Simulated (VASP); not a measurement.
These are PBE GGA, VASP's PBE PAW potentials (set 64) (plane waves; VASP 6.6.1) values and carry that method's errors.

VASP ran on this input.

**POSCAR**
```
C62N
1
    7.1465551590    -0.0000000000    -0.0000000000
   -0.0000000000     7.1465551590     0.0000000000
    0.0000000000     0.0000000000     7.1465551590
C N
62 1
Direct
  0.4964370000   0.0023540000  -0.0005180000
  0.6268790000   0.1290200000   0.1253240000
  0.7500090000   0.2464010000  -0.0019480000
  0.8749990000   0.3765070000   0.1275550000
  0.7489990000  -0.0036510000   0.2482180000
  0.8784450000   0.1225890000   0.3745970000
  0.0036270000  -0.0039960000   0.0008460000
  0.1287860000   0.1227320000   0.1254080000
  0.2534410000   0.2469150000   0.0001970000
  0.3771060000   0.3764210000   0.1247290000
  0.4975180000   0.4999220000  -0.0010730000
  0.6248100000   0.6238720000   0.1278420000
  0.7522590000   0.7484360000   0.0006110000
  0.8731160000   0.8746030000   0.1237630000
  0.2513240000  -0.0010900000   0.2496560000
  0.3768450000   0.1242680000   0.3784180000
  0.4973120000   0.2520280000   0.2493470000
  0.7492840000   0.4958070000   0.2465710000
  0.8767610000   0.6252050000   0.3766500000
  0.5038310000   0.0015380000   0.4962420000
  0.6233920000   0.1257790000   0.6227720000
  0.7539110000   0.2537430000   0.5029300000
  0.8747670000   0.3778720000   0.6218970000
  0.7483910000  -0.0003110000   0.7520340000
  0.8748810000   0.1219460000   0.8736840000
 -0.0014770000   0.4983210000  -0.0028130000
  0.1242840000   0.6245640000   0.1273120000
  0.2524930000   0.7501880000  -0.0003310000
  0.3773400000   0.8782570000   0.1264710000
  0.0025270000   0.2536930000   0.2461370000
  0.1281600000   0.3731210000   0.3747960000
  0.2524960000   0.5018270000   0.2470320000
  0.3763350000   0.6213770000   0.3737980000
  0.5026310000   0.7493920000   0.2508400000
  0.6269190000   0.8777020000   0.3771910000
 -0.0041450000  -0.0006710000   0.4996900000
  0.1212620000   0.1253490000   0.6259060000
  0.2527620000   0.2537160000   0.4968730000
  0.3727330000   0.3763390000   0.6219090000
  0.6226790000   0.6256300000   0.6222210000
  0.7523740000   0.7530020000   0.4960780000
  0.8752750000   0.8774970000   0.6289960000
  0.2481010000  -0.0027830000   0.7531680000
  0.3784410000   0.1224560000   0.8745080000
  0.5018440000   0.2529050000   0.7472100000
  0.6263870000   0.3775890000   0.8754180000
  0.7471800000   0.4960940000   0.7481630000
  0.8775890000   0.6211710000   0.8708640000
 -0.0011640000   0.7463300000   0.2470520000
  0.1209900000   0.8752080000   0.3766540000
 -0.0006140000   0.4969270000   0.4985820000
  0.1257600000   0.6287060000   0.6291430000
  0.2478270000   0.7458840000   0.5027810000
  0.3785880000   0.8746520000   0.6272830000
  0.0030800000   0.2509220000   0.7531340000
  0.1209960000   0.3730790000   0.8731260000
  0.2468090000   0.5034540000   0.7460510000
  0.3764510000   0.6213950000   0.8738290000
  0.4993110000   0.7473200000   0.7501770000
  0.6252940000   0.8734610000   0.8769940000
 -0.0028580000   0.7474140000   0.7487760000
  0.1239770000   0.8725300000   0.8785220000
  0.4993810000   0.5011300000   0.5001930000
```

KPOINTS:
```
Automatic mesh
0
Gamma
1 1 1
0 0 0
```

### INCAR
```
SYSTEM = C62N
PREC = Normal
ENCUT = 400
EDIFF = 1E-5
NELM = 100
ALGO = Fast
LREAL = Auto
LASPH = .TRUE.
ISMEAR = 0
SIGMA = 0.05
GGA = PE
LWAVE = .FALSE.
LCHARG = .FALSE.
NELMIN = 4
ISYM = 0
ISPIN = 2
NUPDOWN = 1
MAGMOM = 63*0.0159
IBRION = 2
ISIF = 2
NSW = 60
EDIFFG = -0.03
```

POTCAR, in this order: C N (PBE.64 set). Program: vasp_gam.

Output

File OSZICAR:
```
...
RMM:   8    -0.557795905976E+03   -0.20669E-03   -0.21872E-03   679   0.991E-02    0.340E-02
RMM:   9    -0.557795932260E+03   -0.26284E-04   -0.32135E-04   674   0.430E-02    0.206E-02
RMM:  10    -0.557795938566E+03   -0.63058E-05   -0.10514E-04   595   0.224E-02    0.723E-03
RMM:  11    -0.557795940250E+03   -0.16844E-05   -0.21600E-05   413   0.111E-02
   2 F= -.55779594E+03 E0= -.55779594E+03  d E =0.190434E+01  mag=     1.0000
       N       E                     dE             d eps       ncg     rms          rms(c)
DAV:   1    -0.560696224965E+03   -0.29003E+01   -0.32511E+02   656   0.505E+01    0.435E+00
RMM:   2    -0.561178291833E+03   -0.48207E+00   -0.63490E+00   642   0.717E+00    0.228E+00
RMM:   3    -0.561204908203E+03   -0.26616E-01   -0.93574E-01   649   0.258E+00    0.164E+00
RMM:   4    -0.561198333438E+03    0.65748E-02   -0.16610E-01   644   0.106E+00    0.106E+00
RMM:   5    -0.561202703766E+03   -0.43703E-02   -0.41685E-02   646   0.528E-01    0.404E-01
RMM:   6    -0.561203891946E+03   -0.11882E-02   -0.13688E-02   666   0.256E-01    0.143E-01
RMM:   7    -0.561203991221E+03   -0.99275E-04   -0.26119E-03   668   0.114E-01    0.619E-02
RMM:   8    -0.561204048237E+03   -0.57017E-04   -0.64839E-04   666   0.573E-02    0.285E-02
RMM:   9    -0.561204048093E+03    0.14479E-06   -0.11603E-04   633   0.259E-02    0.168E-02
RMM:  10    -0.561204048840E+03   -0.74688E-06   -0.41502E-05   465   0.141E-02
   3 F= -.56120405E+03 E0= -.56120405E+03  d E =-.150377E+01  mag=     1.0000
       N       E                     dE             d eps       ncg     rms          rms(c)
DAV:   1    -0.561356197582E+03   -0.15215E+00   -0.10701E+02   704   0.270E+01    0.217E+00
RMM:   2    -0.561470959026E+03   -0.11476E+00   -0.14966E+00   640   0.344E+00    0.120E+00
RMM:   3    -0.561479815566E+03   -0.88565E-02   -0.24127E-01   644   0.129E+00    0.674E-01
RMM:   4    -0.561486017645E+03   -0.62021E-02   -0.65568E-02   652   0.589E-01    0.371E-01
RMM:   5    -0.561486902737E+03   -0.88509E-03   -0.99516E-03   679   0.234E-01    0.184E-01
RMM:   6    -0.561487026709E+03   -0.12397E-03   -0.27871E-03   646   0.118E-01    0.759E-02
RMM:   7    -0.561487108771E+03   -0.82062E-04   -0.56250E-04   663   0.563E-02    0.322E-02
RMM:   8    -0.561487111702E+03   -0.29309E-05   -0.18885E-04   632   0.291E-02    0.157E-02
RMM:   9    -0.561487114692E+03   -0.29904E-05   -0.43353E-05   458   0.150E-02
   4 F= -.56148711E+03 E0= -.56148711E+03  d E =-.283066E+00  mag=     1.0000
       N       E                     dE             d eps       ncg     rms          rms(c)
DAV:   1    -0.561514541433E+03   -0.27430E-01   -0.67022E+00   720   0.678E+00    0.557E-01
RMM:   2    -0.561521157825E+03   -0.66164E-02   -0.92651E-02   640   0.846E-01    0.303E-01
RMM:   3    -0.561521991543E+03   -0.83372E-03   -0.16199E-02   646   0.324E-01    0.198E-01
RMM:   4    -0.561522245327E+03   -0.25378E-03   -0.35383E-03   659   0.139E-01    0.127E-01
RMM:   5    -0.561522286591E+03   -0.41264E-04   -0.60594E-04   656   0.581E-02    0.593E-02
RMM:   6    -0.561522316614E+03   -0.30023E-04   -0.20127E-04   635   0.312E-02    0.209E-02
RMM:   7    -0.561522317774E+03   -0.11608E-05   -0.35720E-05   449   0.137E-02
   5 F= -.56152232E+03 E0= -.56152232E+03  d E =-.318269E+00  mag=     1.0000
       N       E                     dE             d eps       ncg     rms          rms(c)
DAV:   1    -0.561518226699E+03    0.40899E-02   -0.29150E+01   688   0.146E+01    0.107E+00
RMM:   2    -0.561549729137E+03   -0.31502E-01   -0.42524E-01   640   0.183E+00    0.614E-01
RMM:   3    -0.561552499282E+03   -0.27701E-02   -0.67301E-02   645   0.695E-01    0.344E-01
RMM:   4    -0.561553824605E+03   -0.13253E-02   -0.16353E-02   646   0.308E-01    0.191E-01
RMM:   5    -0.561554192274E+03   -0.36767E-03   -0.29664E-03   684   0.127E-01    0.941E-02
RMM:   6    -0.561554223125E+03   -0.30851E-04   -0.60332E-04   648   0.580E-02    0.392E-02
RMM:   7    -0.561554242970E+03   -0.19845E-04   -0.12999E-04   651   0.287E-02    0.150E-02
RMM:   8    -0.561554243523E+03   -0.55333E-06   -0.36914E-05   460   0.139E-02
   6 F= -.56155424E+03 E0= -.56155424E+03  d E =-.319257E-01  mag=     1.0000
       N       E                     dE             d eps       ncg     rms          rms(c)
DAV:   1    -0.561580594755E+03   -0.26352E-01   -0.50451E+00   688   0.610E+00    0.468E-01
RMM:   2    -0.561585982981E+03   -0.53882E-02   -0.74353E-02   640   0.764E-01    0.257E-01
RMM:   3    -0.561586571608E+03   -0.58863E-03   -0.12013E-02   646   0.290E-01    0.158E-01
RMM:   4    -0.561586721145E+03   -0.14954E-03   -0.25331E-03   646   0.124E-01    0.972E-02
RMM:   5    -0.561586787390E+03   -0.66244E-04   -0.52974E-04   678   0.536E-02    0.454E-02
RMM:   6    -0.561586798626E+03   -0.11236E-04   -0.10432E-04   609   0.242E-02    0.178E-02
RMM:   7    -0.561586800660E+03   -0.20340E-05   -0.22074E-05   416   0.117E-02
   7 F= -.56158680E+03 E0= -.56158680E+03  d E =-.644829E-01  mag=     1.0000
       N       E                     dE             d eps       ncg     rms          rms(c)
DAV:   1    -0.561591755465E+03   -0.49568E-02   -0.39619E+00   688   0.556E+00    0.397E-01
RMM:   2    -0.561596633199E+03   -0.48777E-02   -0.65057E-02   640   0.727E-01    0.230E-01
RMM:   3    -0.561597006116E+03   -0.37292E-03   -0.97035E-03   647   0.265E-01    0.127E-01
RMM:   4    -0.561597074143E+03   -0.68027E-04   -0.19658E-03   645   0.113E-01    0.742E-02
RMM:   5    -0.561597146258E+03   -0.72115E-04   -0.42074E-04   679   0.489E-02    0.318E-02
RMM:   6    -0.561597150838E+03   -0.45801E-05   -0.80266E-05   574   0.211E-02
   8 F= -.56159715E+03 E0= -.56159715E+03  d E =-.103502E-01  mag=     1.0000
       N       E                     dE             d eps       ncg     rms          rms(c)
DAV:   1    -0.561599091319E+03   -0.19451E-02   -0.36791E-01   704   0.169E+00    0.122E-01
RMM:   2    -0.561599531124E+03   -0.43981E-03   -0.59362E-03   640   0.220E-01    0.698E-02
RMM:   3    -0.561599563509E+03   -0.32385E-04   -0.87177E-04   647   0.800E-02    0.397E-02
RMM:   4    -0.561599568166E+03   -0.46569E-05   -0.17456E-04   642   0.339E-02    0.235E-02
RMM:   5    -0.561599574365E+03   -0.61991E-05   -0.36234E-05   453   0.147E-02
   9 F= -.56159957E+03 E0= -.56159957E+03  d E =-.127737E-01  mag=     1.0000
       N       E                     dE             d eps       ncg     rms          rms(c)
DAV:   1    -0.561600696402E+03   -0.11282E-02   -0.53495E-01   672   0.208E+00    0.143E-01
RMM:   2    -0.561601365674E+03   -0.66927E-03   -0.86444E-03   640   0.266E-01    0.838E-02
RMM:   3    -0.561601414713E+03   -0.49039E-04   -0.13552E-03   649   0.971E-02    0.452E-02
RMM:   4    -0.561601420757E+03   -0.60433E-05   -0.25991E-04   640   0.419E-02    0.248E-02
RMM:   5    -0.561601430170E+03   -0.94137E-05   -0.57344E-05   514   0.180E-02
  10 F= -.56160143E+03 E0= -.56160143E+03  d E =-.185581E-02  mag=     1.0000
       N       E                     dE             d eps       ncg     rms          rms(c)
DAV:   1    -0.561601644468E+03   -0.22371E-03   -0.37453E-02   704   0.550E-01    0.363E-02
RMM:   2    -0.561601686985E+03   -0.42517E-04   -0.57793E-04   640   0.688E-02    0.209E-02
RMM:   3    -0.561601689264E+03   -0.22791E-05   -0.88559E-05   636   0.249E-02    0.110E-02
RMM:   4    -0.561601689409E+03   -0.14464E-06   -0.15932E-05   390   0.104E-02
  11 F= -.56160169E+03 E0= -.56160169E+03  d E =-.211504E-02  mag=     1.0000
       N       E                     dE             d eps       ncg     rms          rms(c)
DAV:   1    -0.561602020219E+03   -0.33096E-03   -0.95400E-02   688   0.885E-01    0.583E-02
RMM:   2    -0.561602117699E+03   -0.97480E-04   -0.13709E-03   640   0.105E-01    0.342E-02
RMM:   3    -0.561602126384E+03   -0.86848E-05   -0.24269E-04   649   0.394E-02    0.169E-02
RMM:   4    -0.561602128791E+03   -0.24073E-05   -0.45065E-05   489   0.169E-02
  12 F= -.56160213E+03 E0= -.56160213E+03  d E =-.439383E-03  mag=     1.0000
```

### OUTCAR
```
------------------------ aborting loop because EDIFF is reached ----------------------------------------
  FORCE on cell =-STRESS in cart. coord.  units (eV):
  Direction    XX          YY          ZZ          XY          YZ          ZX
  --------------------------------------------------------------------------------------
  Total       -2.5903484     -9.1087461     -2.6116351     -5.5252572      5.5236897     -2.2128941
  in kB      -11.3704727    -39.9833270    -11.4639117    -24.2534113     24.2465308     -9.7136166
  external PRESSURE =     -20.9392371 kB  Pullay stress =       0.0000000 kB
  volume of cell :      365.00
      direct lattice vectors                 reciprocal lattice vectors
     7.146555159  0.000000000  0.000000000     0.139927556  0.000000000  0.000000000
     0.000000000  7.146555159  0.000000000     0.000000000  0.139927556  0.000000000
     0.000000000  0.000000000  7.146555159     0.000000000  0.000000000  0.139927556
 POSITION                                       TOTAL-FORCE (eV/Angst)
 -----------------------------------------------------------------------------------
      3.57989      7.13376      7.13358        -0.002703     -0.004676     -0.009731
      4.46521      0.89546      0.89058         0.002604      0.001811     -0.001626
      5.36197      1.78213      7.14027        -0.003231      0.015069      0.008344
      6.25286      2.67374      0.89449        -0.006515     -0.004029     -0.006099
      5.35979      0.00147      1.78760        -0.012984     -0.011506     -0.000213
      6.25669      0.89531      2.68182         0.011774      0.001710      0.006877
      0.00396      7.14223      7.14389        -0.013207      0.013445     -0.010534
      0.89667      0.89012      0.88950        -0.001996      0.002028      0.009744
      1.78285      1.78422      7.13298        -0.004634      0.006709      0.000432
      2.68980      2.66999      0.89524        -0.016643      0.009321      0.009556
      3.57616      3.56583      0.00087         0.009242     -0.005379     -0.001941
      4.46535      4.43125      0.91629        -0.009414      0.010163      0.014600
      5.36711      5.35802      7.14129        -0.014103     -0.001586      0.003995
      6.25330      6.24933      0.89377         0.011574      0.007077      0.000351
      1.78971      7.14088      1.78001         0.009380      0.009730     -0.005468
      2.70588      0.91628      2.67527        -0.013106      0.007451      0.006305
      3.51241      1.71420      1.68452         0.019659     -0.017147      0.003602
      5.43720      3.60592      1.71011        -0.002570     -0.009730     -0.003247
      6.23054      4.43135      2.68198         0.001318      0.004983     -0.002898
      3.58370      0.01019      3.56382        -0.000818      0.001788     -0.007730
      4.47189      0.91619      4.44164         0.008668      0.005529     -0.001811
      5.46310      1.71379      3.63456        -0.020647     -0.010255     -0.005801
      6.25156      2.67016      4.45727         0.001661     -0.002725      0.008429
      5.36750      7.14053      5.35779        -0.005184      0.015538     -0.010614
      6.25752      0.88971      6.25075         0.006745      0.012160      0.005393
      0.01218      3.56981      7.13457        -0.010213     -0.007438      0.007922
      0.90047      4.46203      0.89771         0.003227      0.007685      0.001679
      1.79111      5.35733      0.00335         0.010729     -0.005875     -0.009941
      2.68636      6.24290      0.89851        -0.009171      0.003423     -0.009316
      0.00694      1.78256      1.78525        -0.008413     -0.004585     -0.005957
      0.89681      2.67750      2.67783         0.004932      0.005331      0.006051
      1.80170      3.56266      1.80084         0.003875     -0.011895      0.013992
      2.68019      4.46301      2.72114        -0.000982     -0.007092      0.014543
      3.58300      5.34130      1.80595         0.016315     -0.012160     -0.005758
      4.46901      6.25134      2.67802         0.010016     -0.002006      0.001947
      0.01399      7.13361      3.56790        -0.005634     -0.001122     -0.015287
      0.90429      0.89656      4.46288         0.002871      0.013059     -0.003070
      1.80357      1.80442      3.56332         0.003015     -0.005955     -0.003290
      2.67759      2.72129      4.46930         0.005736      0.002246     -0.011251
      4.42495      4.46275      4.46624         0.014984     -0.002052      0.008392
      5.34137      5.34091      3.56375        -0.013827      0.003306      0.001759
      6.24880      6.24290      4.46120         0.004394     -0.004650     -0.008449
      1.79308      0.00396      5.35395         0.011917      0.004341     -0.000050
      2.68453      0.89680      6.24271        -0.003774     -0.002273      0.001099
      3.58367      1.80440      5.34329         0.004886     -0.003319      0.003204
      4.46887      2.67749      6.25005         0.004878     -0.002293      0.001126
      5.34546      3.56244      5.34473        -0.007343     -0.004959      0.006778
      6.24884      4.46191      6.24609         0.007094      0.003831      0.002916
      0.00580      5.35826      1.78021        -0.006814     -0.005978      0.008089
      0.89391      6.24964      2.68075        -0.005444      0.003301     -0.004567
      7.14629      3.56594      3.57067        -0.007422     -0.005777      0.000298
      0.88601      4.46798      4.46703        -0.001426     -0.001687     -0.001292
      1.77937      5.37025      3.57549         0.006105     -0.011419     -0.000588
      2.68264      6.26321      4.46458        -0.001238     -0.004336     -0.000939
      0.01411      1.78424      5.36454        -0.012517     -0.000278     -0.003252
      0.89317      2.67812      6.25354         0.010666     -0.001475      0.003277
      1.77686      3.57880      5.36992         0.006574      0.009896     -0.002561
      2.67982      4.46773      6.26099         0.002293      0.006667      0.003079
      3.57161      5.37004      5.36762        -0.005979     -0.005929      0.000184
      4.46666      6.24947      6.25338        -0.001181      0.001179      0.002172
      7.14366      5.35720      5.35583         0.009596     -0.002668     -0.001443
      0.89531      6.25179      6.25185         0.002841     -0.000441     -0.000871
      3.48946      3.65210      3.65717        -0.000434     -0.004078     -0.010540
 -----------------------------------------------------------------------------------
    total drift:                                0.008343     -0.000134     -0.011411
  FREE ENERGIE OF THE ION-ELECTRON SYSTEM (eV)
  ---------------------------------------------------
  free  energy   TOTEN  =      -561.6021287913 eV

  energy  without entropy=     -561.6021287913  energy(sigma->0) =     -561.60212879

 reached required accuracy - stopping structural energy minimisation
```
(Selected blocks of OUTCAR.)

**CONTCAR**
```
C62N
   1.00000000000000
     7.1465551590000000    0.0000000000000000    0.0000000000000000
     0.0000000000000000    7.1465551590000000    0.0000000000000000
     0.0000000000000000    0.0000000000000000    7.1465551590000000
  C               N
    62     1
Direct
     0.5009246629084880    0.9982101339525490    0.9981838500660626
     0.6248054176906815    0.1252996985171485    0.1246173087557969
     0.7502872696050195    0.2493694171404495    0.9991210122288072
     0.8749468139527601    0.3741301982953485    0.1251638702162328
     0.7499830163190311    0.0002062807361322    0.2501345798265143
     0.8754834320183155    0.1252786392420470    0.3752609479263051
     0.0005536309286637    0.9993942743892040    0.9996270451679626
     0.1254688469575894    0.1245516712896072    0.1244652968629261
     0.2494698421507481    0.2496616713249628    0.9981008600814865
     0.3763770053394876    0.3736052693258023    0.1252680851224454
     0.5004032963156163    0.4989576493817502    0.0001220580831629
     0.6248251728411727    0.6200533238329187    0.1282137449259773
     0.7510068836280605    0.7497350102393086    0.9992631881364799
     0.8750093079960229    0.8744534533528959    0.1250633535752921
     0.2504294303235550    0.9992052472556180    0.2490723165785743
     0.3786266473868924    0.1282123225184386    0.3743436472868025
     0.4914823052922555    0.2398631390130803    0.2357109296678716
     0.7608147934076842    0.5045670866933917    0.2392914622909096
     0.8718245628173849    0.6200675706885702    0.3752830082989627
     0.5014584860140799    0.0014252225343068    0.4986760502118520
     0.6257408083749763    0.1282008838667545    0.6215080526541945
     0.7644381577863403    0.2398068520871741    0.5085753971639305
     0.8747652615628599    0.3736295692103865    0.6236947509472281
     0.7510610470195987    0.9991564148736761    0.7497029394830097
     0.8756001273778283    0.1244947337423613    0.8746521365458967
     0.0017045715549594    0.4995143408232675    0.9983223882334916
     0.1259998786787726    0.6243607957628022    0.1256137978798048
     0.2506262972832324    0.7496381374888935    0.0004683606141582
     0.3758962316471167    0.8735539125396894    0.1257259092255124
     0.0009705433320729    0.2494291301613488    0.2498060766855201
     0.1254879829255556    0.3746556500906811    0.3747024923762232
     0.2521072833297555    0.4985148817589377    0.2519871558633482
     0.3750324279979915    0.6244977578513741    0.3807618034154935
     0.5013604449248604    0.7473950175098184    0.2527021489275116
     0.6253374596832634    0.8747353215252008    0.3747283322900693
     0.0019579739873150    0.9981884171902410    0.4992479520432732
     0.1265347403505193    0.1254530334351294    0.6244793151549168
     0.2523690707052813    0.2524885493571767    0.4986072412943954
     0.3746683562344727    0.3807834433800940    0.6253779494584418
     0.6191717945663806    0.6244622562896224    0.6249496207656764
     0.7474051764118210    0.7473404290808722    0.4986674043121572
     0.8743797496763059    0.8735536341449718    0.6242447811282202
     0.2509016985511952    0.0005538745703731    0.7491656496046285
     0.3756401307961382    0.1254876824877583    0.8735268553308561
     0.5014535377482889    0.2524848584756228    0.7476732377782890
     0.6253178840947964    0.3746547588496702    0.8745544314385528
     0.7479764640677777    0.4984835738551391    0.7478745896212147
     0.8743846444985350    0.6243442037539799    0.8739995978835827
     0.0008116828544097    0.7497686546282113    0.2490999462476720
     0.1250824016408428    0.8744970208100282    0.3751108136794736
     0.9999627180572283    0.4989739367637508    0.4996355184929264
     0.1239768918952022    0.6251932298754611    0.6250603763618792
     0.2489828780766823    0.7514462227487467    0.5003101428489617
     0.3753749906345236    0.8763951001680628    0.6247181509838661
     0.0019744406442823    0.2496638964552785    0.7506463841624369
     0.1249794836523997    0.3747425261970267    0.8750429654715868
     0.2486312017962353    0.5007734250702507    0.7514001447675136
     0.3749812449179210    0.6251588002500797    0.8760849206895679
     0.4997660539594319    0.7514163211372397    0.7510783697941658
     0.6250083669588026    0.8744729483358320    0.8750206844703129
     0.9995947642319541    0.7496202494057440    0.7494286113747742
     0.1252786728522859    0.8747974655161801    0.8748067594963070
     0.4882716387662706    0.5110288087515276    0.5117392277285524
```

At this cut-off the stress carries a Pulay error, which pulls relaxed volumes low. The supercell is sampled at Γ alone, which is coarse: total energies, pressure and levels can be off, energies of defects by several tenths of an eV.

The cell is a supercell with a defect, built from C (diamond): the end point of a hop of N into a neighbouring C vacancy. The hop leaves N on a carbon site with an empty site beside it (a neutral nitrogen-vacancy centre).
